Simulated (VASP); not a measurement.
# Hf2Pd2Se2Br2O3 (P-3m1) in VASP: settings compared

Hf2Pd2Se2Br2O3 is run at these levels: PBE, r2SCAN+rVV10; tasks: single point.

Program: VASP 6.6.1. These are calculated values, not measurements. Logs are shortened: lines on timing, memory, paths and dates and some standing lists are left out, and cuts for length are marked.

### 1 The cell of the first run

Symmetry: P-3m1, No. 164, trigonal system. The conventional cell has a = 3.704 Å, b = 3.704 Å, c = 16.296 Å, α = 90.00°, β = 90.00°, γ = 120.00°. Within 2.8 Å of Hf (site symmetry 3m) lie 7 O at 2.14 to 2.42 Å and 1 Se at 2.69 Å. Within 3.3 Å of Pd (site symmetry 3m) lie 3 Se at 2.50 Å and 3 Br at 2.68 Å. Se (site symmetry 3m) has 3 Pd at 2.50 Å and 1 Hf at 2.69 Å and 3 O at 3.34 Å within 3.4 Å. Br (site symmetry 3m) has 3 Pd at 2.68 Å and 9 Br at 3.53 to 3.70 Å and 3 Se at 3.62 Å within 3.8 Å. O (site symmetry 3m) has 4 Hf at 2.14 to 2.39 Å and 3 O at 2.48 Å within 2.8 Å. Within 3.2 Å of O (site symmetry -3m) lie 6 Hf at 2.42 Å and 6 O at 2.48 Å.

### 2 Single point, PBE

Input file INCAR:

```
SYSTEM = Hf2Pd2Se2Br2O3
PREC = Accurate
ENCUT = 520
EDIFF = 1E-7
ISMEAR = -1
SIGMA = 0.05
LREAL = .FALSE.
LASPH = .TRUE.
NELM = 60
ALGO = Normal
ISIF = 2
LWAVE = .FALSE.
LCHARG = .FALSE.
GGA = PE
NBANDS = 53
```

Input file KPOINTS:

```
Automatic mesh
0
G
  6 6 2
  0 0 0
```

Input file POSCAR:

```
Hf2Pd2Se2Br2O3
1.0
    3.7040471245     -0.0000028696      0.0000000000
   -1.8520210771      3.2078003415      0.0000000000
    0.0000000000      0.0000000000     16.2963580093
Hf Pd Se Br O
2 2 2 2 3
Direct
    0.6666666667      0.3333333333      0.9305048558
    0.3333333333      0.6666666667      0.0694951442
    0.0000000000      0.0000000000      0.3145485087
    0.0000000000      0.0000000000      0.6854514913
    0.3333333333      0.6666666667      0.2345086634
    0.6666666667      0.3333333333      0.7654913366
    0.6666666667      0.3333333333      0.4137621008
    0.3333333333      0.6666666667      0.5862378992
    0.3333333333      0.6666666667      0.9226873333
    0.6666666667      0.3333333333      0.0773126667
    0.0000000000      0.0000000000      0.0000000000
```

Potentials or basis: VASP PAW PBE potentials, release 64 (Hf_pv, Pd, Se, Br, O).

Command:

```bash
$ cat potpaw_PBE.64/Hf_pv/POTCAR potpaw_PBE.64/Pd/POTCAR potpaw_PBE.64/Se/POTCAR potpaw_PBE.64/Br/POTCAR potpaw_PBE.64/O/POTCAR > POTCAR
$ mpirun -np 1 vasp_std > vasp.out
```

OUTCAR:

```text
SYSTEM = Hf2Pd2Se2Br2O3
   PREC = Accurate
   ENCUT = 520
   EDIFF = 1E-7
   ISMEAR = -1
   LREAL = .FALSE.
   LASPH = .TRUE.
   NELM = 60
   ISIF = 2
   GGA = PE

 ion  position               nearest neighbor table
   1  0.667  0.333  0.931-   9 2.14   9 2.14   9 2.14  10 2.39  11 2.42  11 2.42  11 2.42   6 2.69
                             2 3.12   2 3.12   2 3.12
   2  0.333  0.667  0.069-  10 2.14  10 2.14  10 2.14   9 2.39  11 2.42  11 2.42  11 2.42   5 2.69
                             1 3.12   1 3.12   1 3.12
   3  0.000  0.000  0.315-   5 2.50   5 2.50   5 2.50   7 2.68   7 2.68   7 2.68
   4  0.000  0.000  0.685-   6 2.50   6 2.50   6 2.50   8 2.68   8 2.68   8 2.68
   5  0.333  0.667  0.235-   3 2.50   3 2.50   3 2.50   2 2.69
   6  0.667  0.333  0.765-   4 2.50   4 2.50   4 2.50   1 2.69
   7  0.667  0.333  0.414-   3 2.68   3 2.68   3 2.68
   8  0.333  0.667  0.586-   4 2.68   4 2.68   4 2.68
   9  0.333  0.667  0.923-   1 2.14   1 2.14   1 2.14   2 2.39
  10  0.667  0.333  0.077-   2 2.14   2 2.14   2 2.14   1 2.39
  11  0.000  0.000  0.000-   1 2.42   2 2.42   1 2.42   2 2.42   1 2.42   2 2.42

  LATTYP: Found a hexagonal cell.
 ALAT       =     3.7040471245
 C/A-ratio  =     4.3996087149

  Lattice vectors:

 A1 = (   3.7040471245,  -0.0000028696,   0.0000000000)
 A2 = (  -1.8520210771,   3.2078003415,   0.0000000000)
 A3 = (   0.0000000000,   0.0000000000,  16.2963580093)

Analysis of symmetry for initial positions (statically):
=====================================================================
 Subroutine PRICEL returns:
 Original cell was already a primitive cell.

 Routine SETGRP: Setting up the symmetry group for a
 hexagonal supercell.

 Subroutine GETGRP returns: Found 12 space group operations
 (whereof 12 operations were pure point group operations)
 out of a pool of 24 trial point group operations.

The static configuration has the point symmetry D_3d.

Analysis of symmetry for dynamics (positions and initial velocities):
=====================================================================
 Subroutine PRICEL returns:
 Original cell was already a primitive cell.

 Routine SETGRP: Setting up the symmetry group for a
 hexagonal supercell.

 Subroutine GETGRP returns: Found 12 space group operations
 (whereof 12 operations were pure point group operations)
 out of a pool of 24 trial point group operations.

The dynamic configuration has the point symmetry D_3d.

 Subroutine INISYM returns: Found 12 space group operations
[... 113 lines left out ...]
   TEBEG  =    0.0;   TEEND  =   0.0 temperature during run
   PSTRESS=    0.0 pullay stress
   NELECT =      84.0000    total number of electrons
   NUPDOWN=      -1.0000    fix difference up-down
   EMIN   =  10.00;   EMAX   =-10.00  energy-range for DOS
   EFERMI =   0.00;   METHOD = LEGACY
   ISMEAR =    -1;   SIGMA  =   0.05  broadening in eV -4-tet -1-fermi 0-gaus
   EFERMI_NEDOS =   21; number of points for ismear=-14 and -15
   IALGO  =     38    algorithm
   IMIX   =      4    mixing-type and parameters
     AMIX     =   0.40;   BMIX     =  1.00
     AMIX_MAG =   1.60;   BMIX_MAG =  1.00
  volume/ion in A,a.u.               =      17.60       118.79
  Fermi-wavevector in a.u.,A,eV,Ry     =   1.239300  2.341938 20.896713  1.535865
  Thomas-Fermi vector in A             =   2.373789
   LORBIT       =      0    0 simple, 1 ext, 2 COOP (PROOUT), +10 PAW based schemes
   GGA     = PE    functional components
   LHFCALC =     F    Hartree Fock is set to
   AEXX    =    0.0000 exact exchange contribution
   IVDW    =     0    specifies the selected vdW correction
   LEPSILON=     F    determine dielectric tensor
   LRPA    =     F    only Hartree local field effects (RPA)
 non-spin polarized calculation
  energy-cutoff  :      520.00
  volume of cell :      193.63
 maximum number of plane-waves:      5248
 NGX is ok and might be reduce to    28
   NGX = 13   NGY = 13   NGZ = 61

 number of electron      83.9999989 magnetization

 Free energy of the ion-electron system (eV)
  ---------------------------------------------------
  ext. energy  EPLUGINS =         0.00000000
  ---------------------------------------------------
  free energy    TOTEN  =       -71.51248462 eV

  energy without entropy =      -71.42586359  energy(sigma->0) =      -71.46917410

 E-fermi :   5.3231     XC(G=0): -10.5756

 val. band max:        5.3027972405   @ k =   0.3333  -0.0000   0.0000
 cond. band min:       5.3322853329   @ k =   0.1667   0.1667   0.5000
 fundamental gap:      0.0294880924
 Fermi energy:         5.3231414959

 k-point     1 :       0.0000    0.0000    0.0000
  band No.  band energies     occupation
      1     -27.0615      2.00000
      2     -26.8199      2.00000
      3     -26.8199      2.00000
      4     -26.7033      2.00000
      5     -26.7033      2.00000
      6     -26.6731      2.00000
[... 773 lines left out ...]
     52       9.7470      0.00000
     53       9.8798      0.00000

------------------------ aborting loop because EDIFF is reached ----------------------------------------

  FORCE on cell =-STRESS in cart. coord.  units (eV):
  Direction    XX          YY          ZZ          XY          YZ          ZX
  --------------------------------------------------------------------------------------
  -------------------------------------------------------------------------------------
  Total        1.2876191      1.2876191      1.6530622      0.0000000     -0.0000000     -0.0000000
  in kB       10.6542725     10.6542725     13.6780937      0.0000000     -0.0000000     -0.0000000
  external PRESSURE =      11.6622129 kB  Pullay stress =       0.0000000 kB

 VOLUME and BASIS-vectors are now :
 -----------------------------------------------------------------------------
  energy-cutoff  :      520.00
  volume of cell :      193.63
      direct lattice vectors                 reciprocal lattice vectors
     3.704047125 -0.000002870  0.000000000     0.269975088  0.155869911  0.000000000
    -1.852021077  3.207800342  0.000000000     0.000000242  0.311740240  0.000000000
     0.000000000  0.000000000 16.296358009     0.000000000  0.000000000  0.061363404

 POSITION                                       TOTAL-FORCE (eV/Angst)
 -----------------------------------------------------------------------------------
      1.85202      1.06926     15.16384         0.000000     -0.000000      0.137520
      0.00000      2.13853      1.13252        -0.000000      0.000000     -0.137520
      0.00000      0.00000      5.12600         0.000000      0.000000      0.004971
      0.00000      0.00000     11.17036        -0.000000     -0.000000     -0.004971
      0.00000      2.13853      3.82164         0.000000     -0.000000     -0.033466
      1.85202      1.06926     12.47472         0.000000      0.000000      0.033466
      1.85202      1.06926      6.74282        -0.000000      0.000000      0.000604
      0.00000      2.13853      9.55354         0.000000     -0.000000     -0.000604
      0.00000      2.13853     15.03644        -0.000000     -0.000000      0.056431
      1.85202      1.06926      1.25991         0.000000      0.000000     -0.056431
      0.00000      0.00000      0.00000         0.000000      0.000000      0.000000
 -----------------------------------------------------------------------------------
    total drift:                               -0.000000      0.000000     -0.000000

  FREE ENERGIE OF THE ION-ELECTRON SYSTEM (eV)
  ---------------------------------------------------
  free  energy   TOTEN  =       -71.5124846214 eV

  energy  without entropy=      -71.4258635855  energy(sigma->0) =      -71.46917410
```

OSZICAR:

```text
N       E                     dE             d eps       ncg     rms          rms(c)
DAV:   1     0.567338524058E+03    0.56734E+03   -0.41877E+04  1484   0.148E+03
DAV:   2    -0.323673490042E+02   -0.59971E+03   -0.57745E+03  1705   0.350E+02
DAV:   3    -0.796916324588E+02   -0.47324E+02   -0.46502E+02  1800   0.882E+01
[... 27 lines left out ...]
DAV:  31    -0.715124991646E+02    0.40098E-04   -0.65538E-05  1744   0.325E-02    0.694E-02
DAV:  32    -0.715124873611E+02    0.11804E-04   -0.21945E-05  1784   0.192E-02    0.259E-02
DAV:  33    -0.715124849760E+02    0.23850E-05   -0.52261E-06  1800   0.927E-03    0.896E-03
DAV:  34    -0.715124846442E+02    0.33180E-06   -0.98049E-07  1696   0.386E-03    0.334E-03
DAV:  35    -0.715124846214E+02    0.22873E-07   -0.51016E-08   969   0.947E-04
   1 F= -.71512485E+02 E0= -.71469174E+02  d E =-.866210E-01
```

stdout:

```text
POSCAR found type information on POSCAR HfPdSeBrO
 POSCAR found :  5 types and      11 ions
 scaLAPACK will be used
 LDA part: xc-table for (Slater+PW92), standard interpolation
 POSCAR, INCAR and KPOINTS ok, starting setup
 FFT: planning ... GRIDC
 FFT: planning ... GRID_SOFT
 FFT: planning ... GRID
 WAVECAR not read
 entering main loop
```

It took 8.7 min on 1 thread of AMD EPYC 7R43 (Zen 3), shared host; peak memory 0.35 GiB.

What came out:

* Free energy: -71.5125 eV
* Pressure: 1.2 GPa
* Largest force: 0.138 eV/Å
* Band gap on the k mesh: zero (bands 42 and 43 overlap by 0.61 eV)

Forces in eV/Å, atoms in the order of the input:
```
Hf   0.000  0.000  0.138
Hf   0.000  0.000 -0.138
Pd   0.000  0.000  0.005
Pd   0.000  0.000 -0.005
Se   0.000  0.000 -0.033
Se   0.000  0.000  0.033
Br   0.000  0.000  0.001
Br   0.000  0.000 -0.001
O    0.000  0.000  0.056
O    0.000  0.000 -0.056
O    0.000  0.000  0.000
```

Stress tensor (GPa, compression positive):
```
1.07 0.00 0.00
0.00 1.07 0.00
0.00 0.00 1.37
```

Levels at points of the mesh, in eV from the Fermi level:
| k point | band 38 | band 39 | band 40 | band 41 | band 42 | band 43 | band 44 | band 45 |
| --- | --- | --- | --- | --- | --- | --- | --- | --- |
| (0.00, 0.00, 0.00) | -1.70 | -1.49 | -1.49 | 0.07 | 0.07 | 0.82 | 0.82 | 1.46 |
| (0.50, 0.00, 0.00) | -2.40 | -2.09 | -2.07 | -0.14 | 0.12 | 0.14 | 0.51 | 0.88 |
| (0.00, 0.00, 0.50) | -1.68 | -1.52 | -1.52 | 0.12 | 0.12 | 0.75 | 0.75 | 1.50 |
| (0.50, 0.00, 0.50) | -2.40 | -2.08 | -2.07 | -0.04 | 0.06 | 0.27 | 0.31 | 0.87 |

Caveat: spin-orbit coupling is left out, which moves the levels of the heavy elements.

### 3 Single point, r2SCAN+rVV10

This run uses another cell than the first one, of 17.41 Å³/atom.

Input file POSCAR:

```
Hf2Pd2Se2Br2O3
1.0
    3.6791337234     -0.0000028503      0.0000000000
   -1.8395643932      3.1862246936      0.0000000000
    0.0000000000      0.0000000000     16.3389469631
Hf Pd Se Br O
2 2 2 2 3
Direct
    0.6666666667      0.3333333333      0.9308016187
    0.3333333333      0.6666666667      0.0691983813
    0.0000000000      0.0000000000      0.3131526793
    0.0000000000      0.0000000000      0.6868473207
    0.3333333333      0.6666666667      0.2322483212
    0.6666666667      0.3333333333      0.7677516788
    0.6666666667      0.3333333333      0.4121712022
    0.3333333333      0.6666666667      0.5878287978
    0.3333333333      0.6666666667      0.9242700494
    0.6666666667      0.3333333333      0.0757299506
    0.0000000000      0.0000000000      0.0000000000
```

Input file INCAR.step1:

```
PREC = Accurate ; ENCUT = 520
ISMEAR = -1 ; SIGMA = 0.05
LREAL = F ; LASPH = T
NELM = 80 ; NBANDS = 53
GGA = PE ; ALGO = Normal
EDIFF = 1E-4 ; LWAVE = T
LCHARG = F
```

Input file INCAR.step2:

```
PREC = Accurate ; ENCUT = 520
EDIFF = 1E-6 ; ISMEAR = -1
SIGMA = 0.05 ; LREAL = F
LASPH = T ; NELM = 80
ALGO = Normal ; ISIF = 2
LWAVE = F ; LCHARG = F
METAGGA = R2SCAN ; LMIXTAU = T
LUSE_VDW = T ; IVDW_NL = 2
BPARAM = 11.95 ; CPARAM = 0.0093
NBANDS = 53 ; ISTART = 1
```

Input file KPOINTS:

```
regular mesh
0
Gamma
  6 6 2
```

Potentials or basis: VASP PAW PBE potentials, release 64 (Hf_pv, Pd, Se, Br, O).

Command:

```bash
$ cat potpaw_PBE.64/Hf_pv/POTCAR potpaw_PBE.64/Pd/POTCAR potpaw_PBE.64/Se/POTCAR potpaw_PBE.64/Br/POTCAR potpaw_PBE.64/O/POTCAR > POTCAR
$ cp INCAR.step1 INCAR
$ mpirun -np 1 vasp_std > vasp.out
$ cp INCAR.step2 INCAR
$ mpirun -np 1 vasp_std > vasp.out
```

Wall time 31 min (1 thread of Intel Xeon 8259CL, shared host); peak memory 0.79 GiB.

Results (log left out):

* Free energy: -225.2351 eV
* Pressure: -0.6 GPa
* Largest force: 0.119 eV/Å
* Band gap on the k mesh: zero (bands 42 and 43 overlap by 0.64 eV)

Forces on the atoms (eV/Å):
```
Hf   0.000  0.000  0.119
Hf   0.000  0.000 -0.119
Pd   0.000  0.000 -0.014
Pd   0.000  0.000  0.014
Se   0.000  0.000 -0.050
Se   0.000  0.000  0.050
Br   0.000  0.000  0.031
Br   0.000  0.000 -0.031
O    0.000  0.000  0.062
O    0.000  0.000 -0.062
O    0.000  0.000  0.000
```

Stress tensor (GPa, compression positive):
```
-0.70  0.00  0.00
 0.00 -0.70  0.00
 0.00  0.00 -0.42
```

Levels at points of the mesh, in eV from the Fermi level:
```tsv
k point	band 39	band 40	band 41	band 42	band 43	band 44
(0.00, 0.00, 0.00)	-1.63	-1.63	0.14	0.14	0.81	0.81
(0.50, 0.00, 0.00)	-2.24	-2.21	-0.11	0.12	0.18	0.49
(0.00, 0.00, 0.50)	-1.66	-1.66	0.18	0.18	0.74	0.74
(0.50, 0.00, 0.50)	-2.23	-2.21	0.00	0.08	0.26	0.31
```

Caveat: the PAW data sets were made with another functional, which shifts forces and pressure a little; spin-orbit coupling is left out, which moves the levels of the heavy elements.
